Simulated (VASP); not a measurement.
Calculation: PBEsol GGA, VASP's PBE PAW potentials (set 64) (plane waves; VASP).

A VASP calculation is set up with these files.

### INCAR
```
ALGO  =  Normal
EDIFF  =  1E-6
EDIFFG  =  -0.01
ENCUT  =  500
GGA  =  PS
IBRION  =  2
ISIF  =  3
ISMEAR  =  0
LASPH  =  T
LATTICE_CONSTRAINTS  =  .FALSE. .FALSE. .TRUE.
LCHARG  =  F
LMAXMIX  =  4
LREAL  =  F
LWAVE  =  F
NELM  =  100
NSW  =  30
PREC  =  Accurate
SIGMA  =  0.05
SYSTEM  =  Ge
```

### KPOINTS
```
Regular mesh
0
gamma
 4 6 6
```

**POSCAR**
```
Ge
1
    5.7758642352     0.0000000000     0.0000000000
    0.0000000000     4.1531177342     0.0000000000
    0.0000000000     0.0000000000     3.9682384556
Ge
4
Direct
  0.9965062620   0.0000000000   0.0000000000
  0.2534937380   0.0000000000   0.5000000000
  0.4965062620   0.5000000000   0.5000000000
  0.7534937380   0.5000000000   0.0000000000
```

POTCAR, in this order: Ge_d (PBE.64 set). Program: vasp_std.

What VASP printed:

**OSZICAR**
```
       N       E                     dE             d eps       ncg     rms          rms(c)
DAV:   1     0.484070065983E+03    0.48407E+03   -0.28424E+04  3488   0.451E+03
DAV:   2     0.634051376198E+02   -0.42066E+03   -0.41411E+03  3176   0.830E+02
DAV:   3    -0.157764735777E+02   -0.79182E+02   -0.78505E+02  3599   0.215E+02
DAV:   4    -0.198336644846E+02   -0.40572E+01   -0.40484E+01  3539   0.579E+01
DAV:   5    -0.199220335257E+02   -0.88369E-01   -0.88332E-01  3755   0.943E+00    0.431E+00
DAV:   6    -0.197487711081E+02    0.17326E+00   -0.98317E-02  3997   0.315E+00    0.247E+00
DAV:   7    -0.196582266982E+02    0.90544E-01   -0.14079E-01  3379   0.294E+00    0.203E-01
DAV:   8    -0.196603662026E+02   -0.21395E-02   -0.16867E-02  3733   0.149E+00    0.989E-02
DAV:   9    -0.196607545341E+02   -0.38833E-03   -0.50343E-04  4009   0.138E-01    0.373E-02
DAV:  10    -0.196608180160E+02   -0.63482E-04   -0.93708E-05  3850   0.107E-01    0.951E-03
DAV:  11    -0.196608237158E+02   -0.56998E-05   -0.91811E-06  2892   0.205E-02    0.237E-03
DAV:  12    -0.196608242309E+02   -0.51506E-06   -0.14297E-06  2782   0.880E-03
   1 F= -.19660824E+02 E0= -.19660745E+02  d E =-.196608E+02
       N       E                     dE             d eps       ncg     rms          rms(c)
DAV:   1    -0.196610873687E+02   -0.26365E-03   -0.78590E-03  4802   0.938E-01    0.953E-02
DAV:   2    -0.196609119581E+02    0.17541E-03   -0.40006E-04  4008   0.331E-01    0.531E-02
DAV:   3    -0.196608378546E+02    0.74104E-04   -0.18028E-04  4210   0.187E-01    0.104E-02
DAV:   4    -0.196608391452E+02   -0.12906E-05   -0.53009E-05  3441   0.102E-01    0.501E-03
DAV:   5    -0.196608392790E+02   -0.13376E-06   -0.16387E-06  2422   0.166E-02
   2 F= -.19660839E+02 E0= -.19660772E+02  d E =-.150481E-04
       N       E                     dE             d eps       ncg     rms          rms(c)
DAV:   1    -0.196608585368E+02   -0.19392E-04   -0.63389E-04  4790   0.263E-01    0.275E-02
DAV:   2    -0.196608442658E+02    0.14271E-04   -0.33654E-05  3975   0.965E-02    0.152E-02
DAV:   3    -0.196608382328E+02    0.60331E-05   -0.14572E-05  4182   0.533E-02    0.295E-03
DAV:   4    -0.196608379911E+02    0.24169E-06   -0.42587E-06  3104   0.290E-02
   3 F= -.19660838E+02 E0= -.19660767E+02  d E =-.137602E-04
```

File OUTCAR:
```
------------------------ aborting loop because EDIFF is reached ----------------------------------------
  FORCE on cell =-STRESS in cart. coord.  units (eV):
  Direction    XX          YY          ZZ          XY          YZ          ZX
  --------------------------------------------------------------------------------------
  Total       -1.7173933     -2.5682457     -0.0060041      0.0000000      0.0000000      0.0000000
  in kB      -28.9170393    -43.2434812     -0.1010951      0.0000000      0.0000000      0.0000000
  external PRESSURE =     -24.0872052 kB  Pullay stress =       0.0000000 kB
  volume of cell :       95.15
      direct lattice vectors                 reciprocal lattice vectors
     5.775864235  0.000000000  0.000000000     0.173134263  0.000000000  0.000000000
     0.000000000  4.153117734  0.000000000     0.000000000  0.240782965  0.000000000
     0.000000000  0.000000000  3.966754212     0.000000000  0.000000000  0.252095277
 POSITION                                       TOTAL-FORCE (eV/Angst)
 -----------------------------------------------------------------------------------
      5.75534      0.00000      0.00000        -0.006893      0.000000      0.000000
      1.46449      0.00000      1.98338         0.006893     -0.000000      0.000000
      2.86741      2.07656      1.98338        -0.006893     -0.000000      0.000000
      4.35242      2.07656      0.00000         0.006893     -0.000000      0.000000
 -----------------------------------------------------------------------------------
    total drift:                                0.000000      0.000000     -0.000000
  FREE ENERGIE OF THE ION-ELECTRON SYSTEM (eV)
  ---------------------------------------------------
  free  energy   TOTEN  =       -19.6608379911 eV

  energy  without entropy=      -19.6606962645  energy(sigma->0) =      -19.66076713

 reached required accuracy - stopping structural energy minimisation
```
(Selected blocks of OUTCAR.)

File CONTCAR:
```
Ge
   1.00000000000000
     5.7758642352000003    0.0000000000000000    0.0000000000000000
     0.0000000000000000    4.1531177342000003    0.0000000000000000
     0.0000000000000000    0.0000000000000000    3.9667542117790147
  Ge
     4
Direct
     0.9964462740874206    0.0000000000000000    0.0000000000000000
     0.2535537259125794    0.0000000000000000    0.5000000000000000
     0.4964462740874206    0.5000000000000000    0.5000000000000000
     0.7535537259125794    0.5000000000000000    0.0000000000000000
```

OUTCAR:
```
 val. band max:        4.3435410881   @ k =   0.0000   0.0000   0.0000

 cond. band min:       4.4598069183   @ k =   0.0000   0.1667   0.0000


 Fermi energy:         4.3957331779

 k-point     1 :       0.0000    0.0000    0.0000
  band No.  band energies     occupation
      1     -20.3462      2.00000
      2     -20.3272      2.00000
      3     -20.3206      2.00000
      4     -20.3037      2.00000
      5     -20.2907      2.00000
      6     -20.2737      2.00000
      7     -20.2703      2.00000
      8     -20.2630      2.00000
      9     -20.2550      2.00000
     10     -20.1718      2.00000
     11     -20.1704      2.00000
     12     -20.1303      2.00000
     13     -20.1104      2.00000
     14     -20.1021      2.00000
     15     -20.0861      2.00000
     16     -20.0765      2.00000
     17     -20.0763      2.00000
     18     -20.0698      2.00000
     19     -20.0478      2.00000
     20     -20.0283      2.00000
     21      -8.0340      2.00000
     22      -4.4413      2.00000
     23      -4.2551      2.00000
     24       1.2449      2.00000
     25       1.7839      2.00000
     26       3.8811      2.00000
     27       4.2102      2.00000
     28       4.3435      1.86011
     29       4.6264      0.00000
     30       4.7943      0.00000
     31       5.5175      0.00000
     32       6.7056      0.00000
     33       6.9909      0.00000

 k-point     2 :       0.2500    0.0000    0.0000
  band No.  band energies     occupation
      1     -20.3427      2.00000
      2     -20.3247      2.00000
      3     -20.3227      2.00000
      4     -20.3107      2.00000
      5     -20.2971      2.00000
      6     -20.2925      2.00000
      7     -20.2626      2.00000
      8     -20.2526      2.00000
      9     -20.2147      2.00000
     10     -20.2085      2.00000
     11     -20.1650      2.00000
     12     -20.1343      2.00000
     13     -20.1169      2.00000
     14     -20.0931      2.00000
     15     -20.0838      2.00000
...
```

The compound is Ge in the diamond structure. This cell is a bulk model of a (110) film, without vacuum, with both in-plane edges held stretched. The stretch is not equal along the two: equal strains of cubic diamond would keep the ratio of these edges at √2, and here it is smaller. The 4×6×6 mesh is coarse for Ge, so the stresses and band edges may not be converged. Symmetry was kept, so distortions that lower it aren't found.
